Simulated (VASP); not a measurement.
All values below come from r2SCAN meta-GGA, VASP's PBE PAW potentials (set 64) (plane waves; VASP 6.6.1).

Gaps are without spin-orbit coupling.

Order these relaxed crystals by band gap, smallest first: Cs2AgBiBr6, Fm-3m (225); LiMgBN2, I-4m2 (119); KBr, Fm-3m (225); MgO, Fm-3m (225).

Cs2AgBiBr6, Fm-3m (225) (1.65 eV), LiMgBN2, I-4m2 (119) (3.01 eV), KBr, Fm-3m (225) (5.07 eV), MgO, Fm-3m (225) (5.73 eV)
